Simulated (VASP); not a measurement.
A VASP calculation is set up with these files.

### POSCAR
```
PtTe2
1
    2.0553000000    -3.5598840000     0.0000000000
    2.0553000000     3.5598840000     0.0000000000
    0.0000000000     0.0000000000     5.3244000000
Te Pt
2 1
Direct
  0.3333330000   0.6666670000   0.2540000000
  0.6666670000   0.3333330000   0.7460000000
  0.0000000000   0.0000000000   0.0000000000
```

**INCAR**
```
SYSTEM = PtTe2
PREC = Accurate
ENCUT = 400
EDIFF = 1E-6
NELM = 100
ALGO = Normal
LREAL = .FALSE.
LASPH = .TRUE.
ISMEAR = 1
SIGMA = 0.1
GGA = PE
LMAXMIX = 6
LWAVE = .FALSE.
LCHARG = .FALSE.
ISIF = 2
```

### KPOINTS
```
Automatic mesh
0
Monkhorst-Pack
7 6 2
0 0 0
```

POTCAR, in this order: Te Pt (PBE.64 set). Program: vasp_std.

### Question
Does this input run properly? What does VASP do?

### Answer
There is a fault: the mesh has unequal divisions along equivalent axes and breaks the lattice's symmetry. The run ends without an error. Against the sound run, the energy per atom (σ→0) falls by 0.002 eV/atom; the pressure decreases by 0.21 GPa.

**standard output**
```
 POSCAR found type information on POSCAR TePt
 POSCAR found :  2 types and       3 ions
 Reading from existing POTCAR
 Reading from existing POTCAR
 LDA part: xc-table for (Slater+PW92), standard interpolation

 -----------------------------------------------------------------------------
|                                                                             |
|           W    W    AA    RRRRR   N    N  II  N    N   GGGG   !!!           |
|           W    W   A  A   R    R  NN   N  II  NN   N  G    G  !!!           |
|           W    W  A    A  R    R  N N  N  II  N N  N  G       !!!           |
|           W WW W  AAAAAA  RRRRR   N  N N  II  N  N N  G  GGG   !            |
|           WW  WW  A    A  R   R   N   NN  II  N   NN  G    G                |
|           W    W  A    A  R    R  N    N  II  N    N   GGGG   !!!           |
|                                                                             |
|     Your reciprocal lattice and k-lattice belong to different lattice       |
|     classes:                                                                |
|                                                                             |
|        The reciprocal lattice is hexagonal,                                 |
|        whereas your k-lattice is simple monoclinic.                         |
|                                                                             |
|     Results are often still useful ...                                      |
|                                                                             |
 -----------------------------------------------------------------------------

 POSCAR, INCAR and KPOINTS ok, starting setup
 WAVECAR not read
 entering main loop
       N       E                     dE             d eps       ncg     rms          rms(c)
DAV:   1     0.904033293722E+02    0.90403E+02   -0.80482E+03  1324   0.996E+02
DAV:   2    -0.102511658649E+02   -0.10065E+03   -0.98251E+02  1603   0.190E+02
DAV:   3    -0.138928485432E+02   -0.36417E+01   -0.36170E+01  1576   0.393E+01
DAV:   4    -0.139433063421E+02   -0.50458E-01   -0.50404E-01  1786   0.486E+00
DAV:   5    -0.139436295575E+02   -0.32322E-03   -0.32321E-03  1576   0.332E-01    0.120E+01
DAV:   6    -0.137162998846E+02    0.22733E+00   -0.25987E+00  1274   0.148E+01    0.840E+00
DAV:   7    -0.135929163270E+02    0.12338E+00   -0.61065E-01  1260   0.802E+00    0.372E+00
DAV:   8    -0.135731484270E+02    0.19768E-01   -0.72154E-02  1323   0.210E+00    0.975E-01
DAV:   9    -0.135704851401E+02    0.26633E-02   -0.10664E-02  1512   0.996E-01    0.498E-01
DAV:  10    -0.135706220666E+02   -0.13693E-03   -0.14424E-03  1337   0.267E-01    0.859E-02
DAV:  11    -0.135705819775E+02    0.40089E-04   -0.26982E-04  1547   0.148E-01    0.378E-02
DAV:  12    -0.135705828406E+02   -0.86317E-06   -0.20471E-05  1372   0.376E-02    0.385E-02
DAV:  13    -0.135705828080E+02    0.32592E-07   -0.32391E-06  1410   0.116E-02
   1 F= -.13570583E+02 E0= -.13570079E+02  d E =-.151200E-02
```

File OUTCAR:
```
------------------------ aborting loop because EDIFF is reached ----------------------------------------
  FORCE on cell =-STRESS in cart. coord.  units (eV):
  Direction    XX          YY          ZZ          XY          YZ          ZX
  --------------------------------------------------------------------------------------
  Total       -0.4568707     -0.4568707     -0.1836914      0.0000000      0.0000000     -0.0000000
  in kB       -9.3949000     -9.3948999     -3.7773537      0.0000000      0.0000000     -0.0000000
  external PRESSURE =      -7.5223845 kB  Pullay stress =       0.0000000 kB
  volume of cell :       77.91
      direct lattice vectors                 reciprocal lattice vectors
     2.055300000 -3.559884000  0.000000000     0.243273488 -0.140454015  0.000000000
     2.055300000  3.559884000  0.000000000     0.243273488  0.140454015  0.000000000
     0.000000000  0.000000000  5.324400000     0.000000000  0.000000000  0.187814589
  FREE ENERGIE OF THE ION-ELECTRON SYSTEM (eV)
  ---------------------------------------------------
  free  energy   TOTEN  =       -13.5705828080 eV

  energy  without entropy=      -13.5690708071  energy(sigma->0) =      -13.57007881
```
(Selected blocks of OUTCAR.)

To mend it, correct KPOINTS.
### KPOINTS
```
Automatic mesh
0
Gamma
7 7 5
0 0 0
```
The mended run (PBE GGA, plane waves, VASP's PBE PAW potentials (set 64)) converges, and its OSZICAR ends with
```
   1 F= -.13564918E+02 E0= -.13564356E+02  d E =-.168548E-02
```

The compound is PtTe2 in the 1T layered structure. The cell was not relaxed at this level.
